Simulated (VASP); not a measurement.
Calculation: LDA (Ceperley-Alder, Perdew-Zunger), VASP's LDA PAW potentials (set 64) (plane waves; VASP 6.6.1).

VASP ran on this input.

POSCAR:
```
Ba(CdP)2
1
    4.3309400431     0.0000000000     0.0000000000
   -2.1654700215     3.7507041723     0.0000000000
    0.0000000000     0.0000000000     7.4062258496
Ba Cd P
1 2 2
Direct
  0.0000000000   0.0000000000   0.0000000000
  0.6666670000   0.3333330000   0.3692502404
  0.3333330000   0.6666670000   0.6307497596
  0.6666670000   0.3333330000   0.7342974927
  0.3333330000   0.6666670000   0.2657025073
```

KPOINTS:
```
K-points
0
G
13 13 7
0 0 0
```

INCAR:
```
# general
SYSTEM   =  Ba(CdP)2
PREC     =  Accurate
ENCUT    =  400
LREAL    =  F   # projection in real space or not
LASPH    =  T   # aspherical one-centre terms
NBANDS   =  78

# electronic loop
EDIFF    =  1E-7   # SCF stop (eV)
NELM     =  100
ALGO     =  Normal
LMAXMIX  =  4   # l cut-off of mixed one-centre charges

# smearing
ISMEAR   =  0   # Gaussian
SIGMA    =  0.01   # width (eV)

# output
LWAVE    =  F
LCHARG   =  F
NEDOS    =  1001

# other
LOPTICS  =  T
CSHIFT   =  0.1
```

POTCAR, in this order: Ba_sv Cd P (LDA.64 set). Program: vasp_std.

Output of the run:

OSZICAR:
```
       N       E                     dE             d eps       ncg     rms          rms(c)
DAV:   1     0.295032460091E+03    0.29503E+03   -0.14703E+04 19656   0.424E+02
DAV:   2    -0.506883461150E+01   -0.30010E+03   -0.25368E+03 22478   0.145E+02
DAV:   3    -0.221439931211E+02   -0.17075E+02   -0.16782E+02 23764   0.368E+01
DAV:   4    -0.223329294097E+02   -0.18894E+00   -0.18855E+00 23408   0.363E+00
DAV:   5    -0.223349590549E+02   -0.20296E-02   -0.20295E-02 22990   0.327E-01    0.103E+01
DAV:   6    -0.204862241975E+02    0.18487E+01   -0.12223E+00 24030   0.731E+00    0.873E+00
DAV:   7    -0.203995199529E+02    0.86704E-01   -0.25662E-01 22760   0.133E+00    0.450E+00
DAV:   8    -0.203777550357E+02    0.21765E-01   -0.31549E-02 23196   0.652E-01    0.479E-01
DAV:   9    -0.203767772806E+02    0.97776E-03   -0.12521E-03 24312   0.193E-01    0.114E-01
DAV:  10    -0.203767078935E+02    0.69387E-04   -0.22236E-04 23246   0.454E-02    0.633E-02
DAV:  11    -0.203767156404E+02   -0.77469E-05   -0.44544E-05 25144   0.162E-02    0.209E-02
DAV:  12    -0.203767153042E+02    0.33618E-06   -0.34665E-06 22368   0.496E-03    0.134E-02
DAV:  13    -0.203767151934E+02    0.11075E-06   -0.79105E-07 22826   0.290E-03    0.264E-03
DAV:  14    -0.203767152434E+02   -0.49972E-07   -0.73693E-08 22144   0.801E-04
   1 F= -.20376715E+02 E0= -.20376715E+02  d E =-.433752E-27
 imaginary and real dielectric function
```

**OUTCAR**
```
------------------------ aborting loop because EDIFF is reached ----------------------------------------
  FORCE on cell =-STRESS in cart. coord.  units (eV):
  Direction    XX          YY          ZZ          XY          YZ          ZX
  --------------------------------------------------------------------------------------
  Total        0.0019381      0.0019381      0.0646758      0.0000000      0.0000000      0.0000000
  in kB        0.0258099      0.0258099      0.8613125      0.0000000      0.0000000      0.0000000
  external PRESSURE =       0.3043108 kB  Pullay stress =       0.0000000 kB
  volume of cell :      120.31
      direct lattice vectors                 reciprocal lattice vectors
     4.330940043  0.000000000  0.000000000     0.230896755  0.133308301  0.000000000
    -2.165470022  3.750704172  0.000000000     0.000000000  0.266616602  0.000000000
     0.000000000  0.000000000  7.406225850     0.000000000  0.000000000  0.135021537
 POSITION                                       TOTAL-FORCE (eV/Angst)
 -----------------------------------------------------------------------------------
      0.00000      0.00000      0.00000         0.000000      0.000000      0.000000
      2.16547      1.25023      2.73475         0.000000      0.000000     -0.023516
     -0.00000      2.50047      4.67148        -0.000000      0.000000      0.023516
      2.16547      1.25023      5.43837        -0.000000      0.000000     -0.025002
     -0.00000      2.50047      1.96785         0.000000     -0.000000      0.025002
 -----------------------------------------------------------------------------------
    total drift:                                0.000000     -0.000000      0.000000
  FREE ENERGIE OF THE ION-ELECTRON SYSTEM (eV)
  ---------------------------------------------------
  free  energy   TOTEN  =       -20.3767152434 eV

  energy  without entropy=      -20.3767152434  energy(sigma->0) =      -20.37671524

 plasma frequency squared (from intraband transitions) (eV^2)
  --------------------------------------------------------------------------------------
       0.000       0.000       0.000
       0.000       0.000      -0.000
       0.000      -0.000       0.000

 plasma frequency squared (from interband transitions, int dw w eps(2)(w)) (eV^2)
  --------------------------------------------------------------------------------------
     352.949       0.000       0.000       0.000      -0.000      -0.000
       0.000      -0.000     352.949       0.000       0.000       0.000
      -0.000       0.000       0.000      -0.000     353.806       0.000
```
(Selected blocks of OUTCAR.)

The dielectric response may not be converged in the k-mesh; for small gaps it tends to come out too large.

The structure comes from a computed database's BaCd2P2 entry (P-3m1); how it stands against other phases isn't given here. It was relaxed first, which changed the volume by -7 %.
